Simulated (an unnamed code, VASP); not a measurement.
# Cross-check of W2C between VASP and the unnamed code, part 2 of 2

Wanted: the spread between two codes on one cell, functional and k mesh. The cell is taken from a series of runs on this material, whose earlier steps may have relaxed, scaled, displaced or heated it; both programs get it as it stands.

VASP 6.6.1 and the unnamed code.

So far: The starting structure; VASP: zone-centre phonons, PBE.

### Step 3. The unnamed code: zone-centre phonons, PBE

Level of this step: the unnamed code beside VASP: Kohn-Sham DFT, plane waves, PBE (unnamed code).

The unnamed code runs on its PAW soft_1 files.

The same cell, functional, mesh and smearing now go to the unnamed code, which takes its cutoff from its data sets.

input.yaml

```yaml
crystal:
  lattice:
    - [2.8739283236, 0.0, 0.0]
    - [-1.4369641618, 2.5137838863, 0.0]
    - [0.0, 0.0, 28.6]
  atoms:
    - { symbol: C, position: [0.0, 0.0, 0.3496503497] }
    - { symbol: W, position: [0.331342682, 0.662685364, 0.3955656358] }
    - { symbol: W, position: [0.668657318, 0.337314636, 0.3037350636] }
  periodic: [true, true, false]
kpoints:
  mp_grid: { grid: [18, 18, 1] }
hamiltonian:
  xc: pbe
  pseudopotentials: { kind: paw, paw: { folder: soft_1 } }
scf:
  occupations: { method: methfessel_paxton, width: 0.2 }
output:
  eigenvalues: true
phonons:
  method: dfpt
```

Command:

```console
$ dft run input.yaml --threads 4 --pin off --max-ram 16384MiB --backend cpu --events-out ev --progress --plain --runs-dir out
```

Numbers of over 12 decimals in the logs are rounded to 6 here.

Output:

```text
Warning: crystal.symmetry: narrowed to the stabiliser of the run's FFT grids — unitary ops 4 → 2. A phonons.method: dfpt run fills in the rows of the dynamical matrix that it does not solve by its symmetry operations, which is exact only for operations that map its FFT grids onto themselves: filled in by any other, the frequencies could depend on the order in which like atoms are typed, or, by more than the grids' own error, on where the crystal sits among the grids' points. Excluded: 2 operations. The run can therefore solve more perturbations, solve them on more k-points, or both, and cost more. [rest of the remark cut]
Engine: dft, aarch64-unknown-linux-gnu
Pseudopotentials: kind: paw
Pseudopotential: C, paw, valence charge 4, recommended cutoff 420 eV (normal), soft_1/C.paw
Pseudopotential: W, paw, valence charge 14, recommended cutoff 420 eV (normal), soft_1/W.paw
Functional definition: PBE
  parameter kappa = 0.804
  parameter beta = 0.066725
  exchange = pbe_x(kappa = kappa, mu = beta*pi^2/3)
  correlation = pbe_c(beta = beta)
Crystal: 3 atoms, lattice volume = 206.619 Å³
Basis set: ecut = 420 eV, 4035 PW (Γ), exchange–correlation on 40×40×384 points (8 copies of the dense FFT grid, shifted against one another)
Bands: 20, of which v1, the nominal top of the filled ones, is band 16 counted from 1 (15 counted from 0)
Symmetry: 4 space group operations
k-points: 91 of 324 (irreducible under 2 space group operations, time reversal used)
Non-local potential: C, projectors of the file, l = 0: 2, l = 1: 2, l = 2: 1
Non-local potential: W, projectors of the file, l = 0: 3, l = 1: 2, l = 2: 2, l = 3: 1
PAW form: soft (Blöchl's): semilocal exchange-correlation on the pseudo side does not see the compensation charge
PAW one-centre angular grid: C, 110 points (default); XC on 64 Gauss nodes
PAW one-centre angular grid: W, 590 points (default); XC on 64 Gauss nodes
Initial density: superposition of atomic densities (neutral atoms: chi_scale 0, normalization atom)
Initial wavefunctions: pseudopotential atomic-orbital guess
Functional: x = pbe(κ = 0.804, μ = 0.219515), c = pbe(β = 0.066725)
SCF iter   1: F=—  HF=-21022.475877 eV  |F-HF|=—  |Δ(HF+E_count)|=         —  Δρ=5.38e-2  dr2=1.36e1  ethr=3.10e-3  ⟨swp⟩=11.8  Hψ=32955  notcnv=0
automatic band count: the SCF goes on with 24 bands, as 20 were too few: they end inside the smearing window of the response
preconditioner: auto → LDOS  [metal: Δε(μ)=0.012 eV  Ē_g=9.382 eV  σ=0.200 eV  W_gap=0.05  n_scr=18 (ndim 8)  ℏωp=10.3 eV  f_vac=0.738  D(μ)=1.57/eV (n_scr^D=10)  β→1.0]
SCF iter   2: F=—  HF=-21024.335155 eV  |F-HF|=—  |Δ(HF+E_count)|=    1.86e0  S|Δr|=    0.00e0  Δρ=6.88e-2  dr2=2.42e1  ethr=3.10e-3  ⟨swp⟩=5.7  Hψ=7815  notcnv=0  defer=251
SCF iter   3: F=—  HF=-21019.872268 eV  |F-HF|=—  |Δ(HF+E_count)|=    4.46e0  S|Δr|=    0.00e0  Δρ=1.64e-2  dr2=8.87e-1  ethr=3.10e-3  ⟨swp⟩=4.4  Hψ=6549  notcnv=0  defer=188
SCF iter   4: F=—  HF=-21019.714562 eV  |F-HF|=—  |Δ(HF+E_count)|=   1.58e-1  S|Δr|=    0.00e0  Δρ=2.07e-3  dr2=8.81e-3  ethr=2.77e-3  ⟨swp⟩=3.3  Hψ=4507  notcnv=0  defer=247
SCF iter   5: F=—  HF=-21019.718068 eV  |F-HF|=—  |Δ(HF+E_count)|=   3.51e-3  S|Δr|=    0.00e0  Δρ=7.57e-4  dr2=9.07e-4  ethr=2.75e-5  ⟨swp⟩=3.7  Hψ=4732  notcnv=0  defer=247
SCF iter   6: F=—  HF=-21019.718084 eV  |F-HF|=—  |Δ(HF+E_count)|=   1.64e-5  S|Δr|=    0.00e0  Δρ=2.63e-4  dr2=7.99e-5  ethr=2.83e-6  ⟨swp⟩=4.2  Hψ=4421  notcnv=0  defer=247
SCF iter   7: F=—  HF=-21019.718173 eV  |F-HF|=—  |Δ(HF+E_count)|=   8.89e-5  S|Δr|=    0.00e0  Δρ=8.07e-5  dr2=8.41e-6  ethr=2.50e-7  ⟨swp⟩=3.3  Hψ=4320  notcnv=0  defer=247
SCF iter   8: F=—  HF=-21019.718167 eV  |F-HF|=—  |Δ(HF+E_count)|=   6.04e-6  S|Δr|=    0.00e0  Δρ=2.42e-5  dr2=4.84e-7  ethr=2.63e-8  ⟨swp⟩=4.4  Hψ=4948  notcnv=0  defer=247
SCF iter   9: F=—  HF=-21019.718288 eV  |F-HF|=—  |Δ(HF+E_count)|=   1.21e-4  S|Δr|=    0.00e0  Δρ=3.47e-6  dr2=1.36e-8  ethr=1.51e-9  ⟨swp⟩=3.6  Hψ=4436  notcnv=0  defer=247
SCF iter  10: F=—  HF=-21019.718288 eV  |F-HF|=—  |Δ(HF+E_count)|=   4.30e-8  S|Δr|=    0.00e0  Δρ=4.31e-7  dr2=2.55e-10  ethr=4.24e-11  ⟨swp⟩=4.4  Hψ=5105  notcnv=0  defer=247
SCF iter  11: F=—  HF=-21019.718288 eV  |F-HF|=—  |Δ(HF+E_count)|=   1.65e-9  S|Δr|=    0.00e0  Δρ=8.82e-8  dr2=1.16e-11  ethr=1.00e-12  ⟨swp⟩=3.9  Hψ=4915  notcnv=0  defer=247
SCF iter  12: F=-21019.718288 eV  HF=-21019.718288 eV  |F-HF|=3.64e-12  |Δ(HF+E_count)|=  2.22e-10  S|Δr|=    0.00e0  Δρ=2.51e-8  dr2=1.58e-12  ethr=1.00e-12  ⟨swp⟩=24.8  Hψ=21584  notcnv=0
SCF 1 converged in 12 iterations: F = -21019.718288 eV  dr2 = 1.58e-12
  greatest PAW one-centre occupation: 0.999 electrons in one spin orbital (limit 2), on the W atom at site 2 (counted from 0), in its partial waves of l = 0
DFPT response loops at Γ: preconditioner auto → none (partly filled bands, converged f_vac=0.744); β = 0.50; Broyden in place of MSR1
SCF converged after 12 iterations
Stability not checked: this state was not tested for a lower state beside it, because cold or Methfessel-Paxton smearing, or corrected tetrahedra, fill the levels in a way that the test cannot read (fill_not_monotonic; see scf.lower_state_search)
Free energy (F): -21019.718288 eV
Harris-Foulkes:  -21019.718288 eV  (|F-HF|=3.64e-12)
Internal energy: -21019.719334 eV  (E = F + TS)
E sigma→0 (E₀):  -21019.718550 eV
Entropy (-TS):   0.001046 eV (0.349 meV/atom)
Fermi energy:    -5.217507 eV
--- Per-component energies (eV) ---
  E_band       = -998.766761
  E_kinetic    = 927.655140
  E_local      = -73543.381853  (includes V_loc(G=0)·N_el)
  E_nonlocal   = -26.933548
  E_hartree    = 36246.578753
  E_xc         = -580.070799
  E_vxc        = -517.558085  (∫ρ·V_xc dr)
  E_paw        = -17255.192837  (= ΣΔE_a)
  E_vpaw       = -331.706245  (= ΣTr[D̂ρ^β])
  E_aug_tail   = 0.000310  (compensation charges beyond the density's cutoff)
  E_ewald      = 33211.625500
  E_smearing   = 0.001046  (= −TS)
  E_closure    = -0.000000  (closes the sum)
  Σ components = -21019.718288   (vs F -21019.718288, Δ=0.00e0)
--- Band table (eV; the first three rows and the last of 91) ---
  k-point 0: bands = [... 12 lower, -8.8282, -6.1939, -6.1601, -6.1037, -5.9138, -4.0307, -4.0068, -3.6967, ... 4 higher]
  k-point 1: bands = [... 12 lower, -8.7546, -6.3489, -6.2279, -6.0581, -5.8138, -4.3169, -4.1443, -3.6503, ... 4 higher]
  k-point 2: bands = [... 12 lower, -8.5825, -6.7285, -6.5110, -5.9042, -5.5197, -4.5381, -4.3084, -3.6132, ... 4 higher]
  k-point 90: bands = [... 12 lower, -7.6939, -6.8871, -6.5578, -5.7430, -4.2445, -3.3451, -2.2639, -1.1425, ... 4 higher]
--- Phonons (Γ-DFPT): 9 representative perturbations + reference, on 91 of 324 k-points (Σ response iterations 46) ---
  ASR residual: 7.551e-5 → 0.000e0 eV/Å²; symmetrization residual: 1.069e-5 eV/Å²
  The last average, over the group as it would stand without the narrowing to the FFT grids, took up to 3.977e-7 eV/Å² of the zone centre's force constants
  ASR residual per site (eV/Å²): 7.55e-5 2.94e-5 2.88e-5
  Γ frequencies (cm⁻¹): 0.00 0.00 0.00 90.88 92.32 149.84 582.66 585.20 708.41
  non-analytic LO–TO correction: not included (Born effective charges unavailable; polar crystals: no LO–TO splitting at Γ)
```

The job ended after 1.7 min (4 threads of Arm Neoverse V2, shared host; peak memory 1.4 GiB).

The column dr2 measures how far the density is from self-consistency, as an energy; F and HF (Harris–Foulkes) agree once it is small.

### Step 4. Side by side

Known differences besides the potentials themselves: the unnamed code cuts the interaction across the vacuum, VASP repeats the sheet without a dipole correction; the data sets hold 32 valence electrons in the unnamed code (on its PAW soft_1 files) and 16 in VASP; the cutoff is 420 eV in the unnamed code and 600 eV in VASP. Total energies have different zeros and are not compared.

Both answers:

| quantity | unnamed code | VASP | difference |
| --- | --- | --- | --- |
| optical mode 1 (cm⁻¹) | 90.9 | 93.3 | -2.57 % |
| optical mode 2 (cm⁻¹) | 92.3 | 94.6 | -2.36 % |
| optical mode 3 (cm⁻¹) | 149.8 | 152.6 | -1.79 % |
| optical mode 4 (cm⁻¹) | 582.7 | 593.3 | -1.80 % |
| optical mode 5 (cm⁻¹) | 585.2 | 596.2 | -1.85 % |
| optical mode 6 (cm⁻¹) | 708.4 | 721.9 | -1.87 % |

Modes are paired by rising frequency, not by their patterns, so a pair may set unlike modes beside each other; they are those without the splitting of longitudinal modes. Where the cell holds vacuum, a pressure given here is an average over it and none of the material.

### Step 5. Summary of results

```json
{"r.m.s. difference of the optical zone-centre modes, each program's sorted by frequency (zone-centre phonons, PBE)": "8.5 cm⁻¹", "difference in optical mode 1 (zone-centre phonons, PBE)": "-2.6 %"}
```

What this shows: The r.m.s. difference of the optical zone-centre modes, each program's sorted by frequency is 8.5 cm⁻¹ (zone-centre phonons, PBE). The data sets hold unlike numbers of valence electrons (32 in the unnamed code and 16 in VASP), so part of the differences may come from the potentials. Among the rows given in per cent, the largest difference of the zone-centre phonons, PBE pair is in optical mode 1, -2.6 %. How closely two codes agree says nothing of how well the functional describes the real material.

[Lines on the potential files, build, host, timing and source positions are cut from VASP's logs without a mark.]

[Logs are printed without paths, hosts, clocks, repeated set-up lines and the standing remarks that a program may print on its own settings, such as how far it seeks lower states.]

[Hosts, paths, dates, database ids (printed as entryN), source tags and the programs' standing remarks are cut or masked in the printed files.]

[VASP runs that did not converge can be left out without a line of their own.]
